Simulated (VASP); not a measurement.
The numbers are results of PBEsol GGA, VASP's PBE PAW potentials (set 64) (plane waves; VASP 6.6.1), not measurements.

Input for VASP

POSCAR:
```
MgSe
1
   -0.0000000000     2.7238224524     2.7238224524
    2.7238224524    -0.0000000000     2.7238224524
    2.7238224524     2.7238224524    -0.0000000000
Mg Se
1 1
Direct
  0.0000000000   0.0000000000   0.0000000000
  0.5000000000   0.5000000000   0.5000000000
```

INCAR:
```
ALGO = Normal
EDIFF = 1E-7
ENCUT = 400
GGA = PS
ICHARG = 11
ISMEAR = 0
LASPH = .TRUE.
LCHARG = .FALSE.
LMAXMIX = 4
LORBIT = 11
LREAL = .FALSE.
LWAVE = .FALSE.
NELM = 100
PREC = Accurate
SIGMA = 0.05
SYSTEM = MgSe
```

KPOINTS:
```
k-points along high-symmetry lines
15
Line-mode
Reciprocal
  0.000000   0.000000   0.000000 ! GAMMA
  0.500000  -0.000000   0.500000 ! X

  0.500000  -0.000000   0.500000 ! X
  0.625000   0.250000   0.625000 ! U

  0.375000   0.375000   0.750000 ! K
  0.000000   0.000000   0.000000 ! GAMMA

  0.000000   0.000000   0.000000 ! GAMMA
  0.500000   0.500000   0.500000 ! L

  0.500000   0.500000   0.500000 ! L
  0.500000   0.250000   0.750000 ! W

  0.500000   0.250000   0.750000 ! W
  0.500000  -0.000000   0.500000 ! X
```

POTCAR, in this order: Mg Se (PBE.64 set). Program: vasp_std. Read from the step before: CHGCAR.

Output of the run:

### OSZICAR
```
       N       E                     dE             d eps       ncg     rms          rms(c)
DAV:   1     0.174541623752E+02    0.17454E+02   -0.30629E+03  1520   0.632E+02
DAV:   2    -0.630755744491E+01   -0.23762E+02   -0.22185E+02  1920   0.860E+01
DAV:   3    -0.699876287421E+01   -0.69121E+00   -0.69121E+00  1800   0.202E+01
DAV:   4    -0.700069800243E+01   -0.19351E-02   -0.19351E-02  2312   0.116E+00
DAV:   5    -0.700070079316E+01   -0.27907E-05   -0.27907E-05  1824   0.297E-02
DAV:   6    -0.700070081488E+01   -0.21715E-07   -0.21705E-07  2288   0.211E-03
   1 F= -.70007008E+01 E0= -.70007008E+01  d E =-.195548E-11
```

**OUTCAR**
```
 val. band max:        3.1592689991   @ k =   0.0000   0.0000   0.0000

 cond. band min:       4.9246828352   @ k =   0.5000   0.0000   0.5000



 k-point     1 :       0.0000    0.0000    0.0000
  band No.  band energies     occupation
      1      -9.8226      2.00000
      2       3.1593      2.00000
      3       3.1593      2.00000
      4       3.1593      2.00000
      5       5.6722      0.00000
      6      10.4914      0.00000
      7      10.4914      0.00000
      8      10.4914      0.00000

 k-point     2 :       0.0357    0.0000    0.0357
  band No.  band energies     occupation
      1      -9.8077      2.00000
      2       3.0080      2.00000
      3       3.1261      2.00000
      4       3.1261      2.00000
      5       5.8437      0.00000
      6      10.3739      0.00000
      7      10.5530      0.00000
      8      10.5530      0.00000

 k-point     3 :       0.0714    0.0000    0.0714
  band No.  band energies     occupation
      1      -9.7633      2.00000
      2       2.6423      2.00000
      3       3.0311      2.00000
      4       3.0311      2.00000
      5       6.2658      0.00000
      6      10.0752      0.00000
      7      10.7319      0.00000
      8      10.7319      0.00000

 k-point     4 :       0.1071    0.0000    0.1071
  band No.  band energies     occupation
      1      -9.6908      2.00000
      2       2.1873      2.00000
      3       2.8860      2.00000
      4       2.8860      2.00000
      5       6.7974      0.00000
      6       9.6882      0.00000
      7      11.0122      0.00000
      8      11.0127      0.00000

 k-point     5 :       0.1429    0.0000    0.1429
  band No.  band energies     occupation
      1      -9.5920      2.00000
      2       1.7099      2.00000
      3       2.7061      2.00000
      4       2.7061      2.00000
      5       7.3232      0.00000
      6       9.2762      0.00000
      7      10.3713      0.00000
      8      11.3718      0.00000
...
```

The density is held fixed in this step, so its total energy and stress have no physical meaning.

The compound is MgSe in the rock salt structure. It was relaxed first.
